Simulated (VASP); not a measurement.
# A VASP study of CO2 (r2SCAN): structure first, properties next, part 2 of 6

Wanted: the relaxed cell of CO2 and its properties. The start is a computed cell from the Materials Project.

VASP 6.6.1; r2SCAN; plane waves and PAW (C, O).

So far, gap on the k-mesh (eV): step 2 (relaxing cell and atoms (r2SCAN)) 8.44.

### 3. Second relaxation

The basis stayed that of the start cell while the cell moved. A rerun from the cell reached resets it; the error of the finite cutoff stays.

File INCAR:

```
SYSTEM = CO2
PREC = Accurate
ENCUT = 520
EDIFF = 1E-06
NELM = 100
ISMEAR = 0
SIGMA = 0.05
LREAL = .FALSE.
ALGO = Normal
METAGGA = R2SCAN
LASPH = .TRUE.
NBANDS = 22
LORBIT = 11
LWAVE = .FALSE.
LCHARG = .FALSE.
KPAR = 4
IBRION = 2
NSW = 60
ISIF = 3
EDIFFG = -0.01
```

File POSCAR:

```
CO2
1.0
   -1.9623648608      1.9623648608      2.9687999778
    1.9623648608     -1.9623648608      2.9687999778
    1.9623648608      1.9623648608     -2.9687999778
C O
2 4
Direct
    0.7500000000      0.2500000000      0.5000000000
    0.0000000000      0.0000000000      0.0000000000
    0.7078022144      0.1250000000      0.0828022144
    0.0421977856      0.6250000000      0.9171977856
    0.3750000000      0.2921977856      0.4171977856
    0.8750000000      0.9578022144      0.5828022144
```

File KPOINTS:

```
Automatic mesh
0
Gamma
8 8 8
0 0 0
```

PAW data sets: C and O (PBE family, release 64).

On the command line:

```bash
mpirun -np 4 vasp_std
```

The program printed:

```text
[banner, memory and clock lines left out]
running    4 mpi-ranks, on    1 nodes
 distrk:  each k-point on    1 cores,    4 groups
 distr:  one band on    1 cores,    1 groups

 POSCAR found type information on POSCAR C O
 POSCAR found :  2 types and       6 ions
 [... a notice as in an earlier step ...]

 LDA part: xc-table for (None), standard interpolation
 POSCAR, INCAR and KPOINTS ok, starting setup
 FFT: planning ... GRIDC
 FFT: planning ... GRID_SOFT
 FFT: planning ... GRID
 WAVECAR not read
 entering main loop
       N       E                     dE             d eps       ncg     rms          rms(c)
DAV:   1     0.159430542260E+03    0.15943E+03   -0.19343E+04  2596   0.148E+03
DAV:   2    -0.554799914781E+02   -0.21491E+03   -0.20793E+03  3444   0.330E+02
DAV:   3    -0.635882356399E+02   -0.81082E+01   -0.80738E+01  3304   0.659E+01
DAV:   4    -0.636614392345E+02   -0.73204E-01   -0.73127E-01  3176   0.697E+00
DAV:   5    -0.636625073898E+02   -0.10682E-02   -0.10678E-02  3298   0.801E-01    0.121E+01
DAV:   6    -0.492109594705E+02    0.14452E+02   -0.46090E+00  3280   0.170E+01    0.562E+00
DAV:   7    -0.493230457262E+02   -0.11209E+00   -0.12832E+00  3184   0.875E+00    0.292E+00
DAV:   8    -0.493727993450E+02   -0.49754E-01   -0.10075E-01  2932   0.298E+00    0.852E-01
DAV:   9    -0.493694695218E+02    0.33298E-02   -0.41844E-02  3196   0.170E+00    0.181E-01
DAV:  10    -0.493697222795E+02   -0.25276E-03   -0.31241E-03  3166   0.451E-01    0.106E-01
DAV:  11    -0.493696538621E+02    0.68417E-04   -0.30770E-04  3136   0.156E-01    0.272E-02
DAV:  12    -0.493696530183E+02    0.84382E-06   -0.49581E-05  3190   0.554E-02    0.741E-03
DAV:  13    -0.493696535486E+02   -0.53030E-06   -0.25965E-06  2712   0.143E-02
   1 F= -.49369654E+02 E0= -.49369654E+02  d E =-.493697E+02
 curvature:   0.00 expect dE= 0.000E+00 dE for cont linesearch  0.000E+00
 trial: gam= 0.00000 g(F)=  0.296E-05 g(S)=  0.380E-04 ort = 0.000E+00 (trialstep = 0.100E+01)
 search vector abs. value=  0.410E-04
 reached required accuracy - stopping structural energy minimisation
```

Run time: 71 s. Hardware: 4 MPI ranks of AMD EPYC 7R43, shared host; peak memory 0.62 GiB; 4.5 min of CPU time.

OUTCAR, selected parts (step 3):

```text
  LATTYP: Found a body centered tetragonal cell.
 ALAT       =     3.9247297216
 C/A-ratio  =     1.5128684971

 Found     59 irreducible k-points:

   dimension x,y,z NGX =    30 NGY =   30 NGZ =   30
   dimension x,y,z NGXF=    60 NGYF=   60 NGZF=   60

   ENCUT  =  520.0 eV  38.22 Ry    6.18 a.u.   7.56  7.56  7.56*2*pi/ulx,y,z

   NELECT =      32.0000    total number of electrons

 E-fermi :   2.1883

 k-point     1 :       0.0000    0.0000    0.0000
  band No.  band energies     occupation
    ...
     12       0.6282      2.00000
     13       0.6282      2.00000
     14       1.0932      2.00000
     15       1.0932      2.00000
     16       1.5382      2.00000
     17      10.3721      0.00000
     18      12.0587      0.00000
     19      12.2419      0.00000
     20      12.2419      0.00000
     21      15.3115      0.00000
    ...

 k-point     2 :       0.1250    0.0000   -0.0000
  band No.  band energies     occupation
    ...
     12       0.4641      2.00000
     13       0.6884      2.00000
     14       0.8674      2.00000
     15       1.0923      2.00000
     16       1.4193      2.00000
     17      10.5621      0.00000
     18      12.1600      0.00000
     19      12.2277      0.00000
     20      12.4664      0.00000
     21      15.0693      0.00000
    ...

  Total       -0.0327607     -0.0327607      0.0508355      0.0000000      0.0000000      0.0000000
  in kB       -1.1477922     -1.1477922      1.7810557      0.0000000      0.0000000      0.0000000
  external PRESSURE =      -0.1715095 kB  Pullay stress =       0.0000000 kB

 POSITION                                       TOTAL-FORCE (eV/Angst)
 -----------------------------------------------------------------------------------
      0.00000      1.96236      1.48440        -0.000000      0.000000      0.000000
      0.00000      0.00000      0.00000        -0.000000      0.000000      0.000000
     -0.98118      1.30616      2.22660        -0.000000     -0.003917     -0.000000
      2.94355      0.65621     -0.74220        -0.000000      0.003917      0.000000
      0.65621      0.98118      0.74220         0.003917      0.000000      0.000000
      1.30616      0.98118      3.71100        -0.003917      0.000000     -0.000000
 -----------------------------------------------------------------------------------
    total drift:                                0.000003      0.000003      0.000003

  FREE ENERGIE OF THE ION-ELECTRON SYSTEM (eV)
  ---------------------------------------------------
  free  energy   TOTEN  =       -49.3696535486 eV

  energy  without entropy=      -49.3696535486  energy(sigma->0) =      -49.36965355

 total charge
# of ion       s       p       d       tot
------------------------------------------
    1        0.799   1.547   0.000   2.346
    2        0.799   1.547   0.000   2.346
    3        1.575   3.649   0.000   5.223
    4        1.575   3.649   0.000   5.223
    5        1.575   3.649   0.000   5.223
    6        1.575   3.649   0.000   5.223
--------------------------------------------------
tot          7.897  17.689   0.000  25.585

[... 5 parts as in an earlier step ...]

[... 7 further parts left out ...]
```

Little changed from the start: no atom moved by 0.005 Å and no cell edge by 0.1 %.

This step gave:

```
Fermi energy                    : 2.188 eV
pressure                        : -0.01715 GPa
SCF cycles over all ionic steps : 13
gap on the k-mesh               : 8.442 eV
least direct gap on the k-mesh  : 8.834 eV
```

It ends with a largest force of 0.004 eV/Å and a pressure of -0.02 GPa. The volume moved by under 0.01 %: the run met its threshold at the first step.

### 4. Single point with fields (r2SCAN)

The relaxed cell gets a fresh self-consistent run, on a basis set for its own volume, to fix the density and to check the remaining stress.

Changes to INCAR since step 3:

```diff
@@ -14,7 +14,5 @@
 LWAVE = .FALSE.
-LCHARG = .FALSE.
-KPAR = 4
-IBRION = 2
-NSW = 60
-ISIF = 3
-EDIFFG = -0.01
+LCHARG = .TRUE.
+ISIF = 2
+LELF = .TRUE.
+LVHAR = .TRUE.
```

POSCAR is that of step 3.

KPOINTS is that of step 3.

On the command line:

```bash
mpirun -np 4 vasp_std
```

The program printed:

```text
[banner, memory and clock lines left out]
running    4 mpi-ranks, on    1 nodes
 distrk:  each k-point on    4 cores,    1 groups
 distr:  one band on    1 cores,    4 groups

 POSCAR found type information on POSCAR C O
 POSCAR found :  2 types and       6 ions
 [... a notice as in an earlier step ...]

 LDA part: xc-table for (None), standard interpolation
|                                                                             |
|           W    W    AA    RRRRR   N    N  II  N    N   GGGG   !!!           |
|           W    W   A  A   R    R  NN   N  II  NN   N  G    G  !!!           |
|           W    W  A    A  R    R  N N  N  II  N N  N  G       !!!           |
|           W WW W  AAAAAA  RRRRR   N  N N  II  N  N N  G  GGG   !            |
|           WW  WW  A    A  R   R   N   NN  II  N   NN  G    G                |
|           W    W  A    A  R    R  N    N  II  N    N   GGGG   !!!           |
|                                                                             |
|     The number of bands has been changed from the values supplied in        |
|     The orbitals not found in the WAVECAR file will be initialized with     |
|     random numbers, which is usually adequate. For correlated               |
|     calculations, however, you should redo the groundstate calculation.     |
|     I found NBANDS = 22. Now, NBANDS = 24.                                  |
|                                                                             |

 POSCAR, INCAR and KPOINTS ok, starting setup
 FFT: planning ... GRIDC
 FFT: planning ... GRID_SOFT
 FFT: planning ... GRID
 WAVECAR not read
 entering main loop
       N       E                     dE             d eps       ncg     rms          rms(c)
DAV:   1     0.141311908301E+03    0.14131E+03   -0.19046E+04  2832   0.136E+03
DAV:   2    -0.560753175077E+02   -0.19739E+03   -0.19032E+03  3680   0.308E+02
DAV:   3    -0.636035646567E+02   -0.75282E+01   -0.74928E+01  3768   0.593E+01
DAV:   4    -0.636618870828E+02   -0.58322E-01   -0.58314E-01  3128   0.592E+00
DAV:   5    -0.636625218394E+02   -0.63476E-03   -0.63462E-03  3776   0.578E-01    0.121E+01
DAV:   6    -0.492079081120E+02    0.14455E+02   -0.36627E+00  3760   0.156E+01    0.562E+00
DAV:   7    -0.493236886811E+02   -0.11578E+00   -0.12758E+00  3240   0.827E+00    0.293E+00
DAV:   8    -0.493723996598E+02   -0.48711E-01   -0.78782E-02  3432   0.275E+00    0.884E-01
DAV:   9    -0.493694321409E+02    0.29675E-02   -0.33888E-02  3672   0.155E+00    0.178E-01
DAV:  10    -0.493697341907E+02   -0.30205E-03   -0.34051E-03  3424   0.428E-01    0.114E-01
DAV:  11    -0.493696532181E+02    0.80973E-04   -0.27911E-04  3704   0.152E-01    0.285E-02
DAV:  12    -0.493696529675E+02    0.25058E-06   -0.51245E-05  3520   0.543E-02    0.787E-03
DAV:  13    -0.493696535677E+02   -0.60020E-06   -0.35673E-06  3448   0.160E-02
   1 F= -.49369654E+02 E0= -.49369654E+02  d E =-.221839E-21
```

Run time: 77 s. Hardware: 4 MPI ranks; peak memory 0.4 GiB.

Parts of OUTCAR (step 4):

```text
 Found     59 irreducible k-points:

   k-points           NKPTS =     59   k-points in BZ     NKDIM =     59   number of bands    NBANDS=     24

   NELECT =      32.0000    total number of electrons

 E-fermi :   2.2520

 k-point     1 :       0.0000    0.0000    0.0000
  band No.  band energies     occupation
    ...
     12       0.6281      2.00000
     13       0.6281      2.00000
     14       1.0931      2.00000
     15       1.0931      2.00000
     16       1.5381      2.00000
     17      10.3721      0.00000
     18      12.0586      0.00000
     19      12.2419      0.00000
     20      12.2419      0.00000
     21      15.3114      0.00000
    ...

 k-point     2 :       0.1250    0.0000   -0.0000
  band No.  band energies     occupation
    ...
     12       0.4640      2.00000
     13       0.6883      2.00000
     14       0.8673      2.00000
     15       1.0922      2.00000
     16       1.4192      2.00000
     17      10.5621      0.00000
     18      12.1600      0.00000
     19      12.2277      0.00000
     20      12.4663      0.00000
     21      15.0693      0.00000
    ...

  Total       -0.0297678     -0.0297678      0.0541566      0.0000000     -0.0000000      0.0000000
  in kB       -1.0429340     -1.0429340      1.8974131      0.0000000     -0.0000000      0.0000000
  external PRESSURE =      -0.0628183 kB  Pullay stress =       0.0000000 kB

 POSITION                                       TOTAL-FORCE (eV/Angst)
 -----------------------------------------------------------------------------------
      0.00000      1.96236      1.48440         0.000000     -0.000000     -0.000000
      0.00000      0.00000      0.00000         0.000000     -0.000000      0.000000
     -0.98118      1.30616      2.22660         0.000000     -0.003877      0.000000
      2.94355      0.65621     -0.74220         0.000000      0.003877     -0.000000
      0.65621      0.98118      0.74220         0.003877      0.000000     -0.000000
      1.30616      0.98118      3.71100        -0.003877      0.000000      0.000000
 -----------------------------------------------------------------------------------
    total drift:                                0.000003      0.000003      0.000003

  FREE ENERGIE OF THE ION-ELECTRON SYSTEM (eV)
  ---------------------------------------------------
  free  energy   TOTEN  =       -49.3696535677 eV

  energy  without entropy=      -49.3696535677  energy(sigma->0) =      -49.36965357

[... 9 parts as in an earlier step ...]

[... 5 further parts left out ...]
```

This step gave:

* SCF cycles: 13
* bands: 24
* Fermi energy: 2.252 eV
* pressure: -0.006282 GPa

Valence electrons inside each PAW sphere by angular momentum. Sphere charges, by row:

```
atom  s (e)  p (e)  d (e)  tot (e)
  C1  0.799  1.547      0    2.346
  C2  0.799  1.547      0    2.346
  O3  1.575  3.649      0    5.223
  O4  1.575  3.649      0    5.223
  O5  1.575  3.649      0    5.223
  O6  1.575  3.649      0    5.223
```

ELF in the ac plane of the conventional cell at fractional y = 0.000, with atoms of C within 0.2 Å of it. It is the smooth field of the valence electrons, not physical close to the nuclei.

Ten even steps from '_' (0.01) to '@' (0.75), each cell a mean:
```
::**%%##**==....::++**%%%%++
**%%@@%%%%##==--++##%%@@@@##
++##%%%%@@@@##++%%@@%%%%%%**
::==**%%@@@@##++%%@@%%##**--
__::==++####--..++##**==--..
____..::==++--..==++--....__
______..--++**++**++::______
____..::==++++++++==--::____
____..--==--::::--==--::..__
______..::::..__..::::..____
____________________________
____________________________
____________________________
____________________________
____________________________
____....______________....__
..::----::________..::--::..
----==--::..______..--====--
****==::..________..::==++**
==++++::____________..--++++
__==**--::..____....--++**::
```
Columns run along a (3.9 Å), rows up along c (5.9 Å), edges of the conventional cell, whose origin can differ from the input's. Atoms in or near the plane, at fractional coordinates: C at (0.50, 0.75), C at (0.00, 0.00).

Electrostatic potential energy in the ac plane of the conventional cell at fractional y = 0.000, with atoms of C within 0.2 Å of it. With pseudopotentials it is smooth inside the atoms' cores, unlike the true potential.

Values in eV, 21 rows by 14 columns, each cell a mean:
```
-34 -43 -20  -4   0   2   4   4   3   2  -1  -8 -32 -43
-36 -24 -10  -7  -4  -1   0   0  -1  -2  -6  -8 -14 -31
 -7  -5  -5  -9  -8  -6 -11 -14  -9  -6  -9  -7  -5  -6
  2   1   0  -4  -7 -21 -41 -44 -34 -13  -6  -2   0   2
  5   4   3   0  -9 -36 -37 -22 -43 -23  -4   1   4   5
  7   6   5   1  -7 -34 -39 -25 -43 -22  -2   3   5   6
  7   7   5   3  -3 -18 -40 -44 -33 -10   0   4   6   7
  8   7   6   4   1  -3  -8 -11  -6  -1   3   5   7   8
  8   8   7   6   4   2   1   0   1   3   5   7   8   8
  8   8   8   7   6   5   5   4   5   6   7   8   8   8
  8   8   8   8   7   7   6   6   7   7   8   8   8   8
  8   8   8   8   8   8   7   7   7   8   8   8   8   8
  8   8   8   8   8   8   8   8   8   8   8   8   8   8
  8   8   8   8   8   8   8   8   8   8   8   8   8   8
  7   7   7   8   8   8   8   8   8   8   8   8   7   7
  6   6   7   7   8   8   8   8   8   8   8   7   6   6
  4   4   5   6   7   8   8   8   8   8   7   6   5   4
 -2   0   2   4   6   7   8   8   8   7   5   3   1  -1
-23 -14  -4   2   5   7   7   8   7   6   4   0  -7 -18
-42 -38 -14  -1   4   6   7   7   7   5   2  -4 -24 -43
-15 -43 -24  -3   3   5   6   6   6   4   1  -8 -37 -35
```
Columns run along a (3.9 Å; values clipped at the 3rd and 97th percentile), rows up along c (5.9 Å), edges of the conventional cell, whose origin can differ from the input's. Atoms in or near the plane, at fractional coordinates: C at (0.50, 0.75), C at (0.00, 0.00).

Valence density in the ac plane of the conventional cell at fractional y = 0.000, with atoms of C within 0.2 Å of it. It is the smooth field of the valence electrons, not physical close to the nuclei.

Ten even steps from '_' (0.0 e/Å³) to '@' (1.6 e/Å³), each cell a mean:
```
@@@@%%++--::..__..::==**@@@@
##%%%%%%**==::::--++##%%%%%%
==++**%%%%**++++**##%%%%**==
..::==**%%@@@@%%@@%%##++--::
__..::--++%%@@%%@@##==::..__
______..==##@@%%%%++::..____
______..::++##%%##==::______
______..::--======::..______
________....::::::....______
____________________________
____________________________
____________________________
____________________________
____________________________
____________________________
____________________________
......________________......
::::::..____________....::::
**++--..____________..::==++
%%##==::..__________..--**%%
%%%%**--..________..::==##@@
```
Columns run along a (3.9 Å), rows up along c (5.9 Å), edges of the conventional cell, whose origin can differ from the input's. Atoms in or near the plane, at fractional coordinates: C at (0.50, 0.75), C at (0.00, 0.00).

In this run the pressure is -0.01 GPa, small enough to go on.

(Continued in part 3 of 6.)

[Lines on the potential files, build, host, timing and source positions are cut from VASP's logs without a mark.]

[Logs are printed without paths, hosts, clocks, repeated set-up lines and the standing remarks that a program may print on its own settings, such as how far it seeks lower states.]

[Hosts, paths, dates, database ids (printed as entryN), source tags and the programs' standing remarks are cut or masked in the printed files.]

[A measured line is paired with the nearest computed mode of its activity, which favours agreement.]

[In band tables of VASP the shares of atoms and orbitals are scaled to a sum of 1 inside the atoms' spheres.]
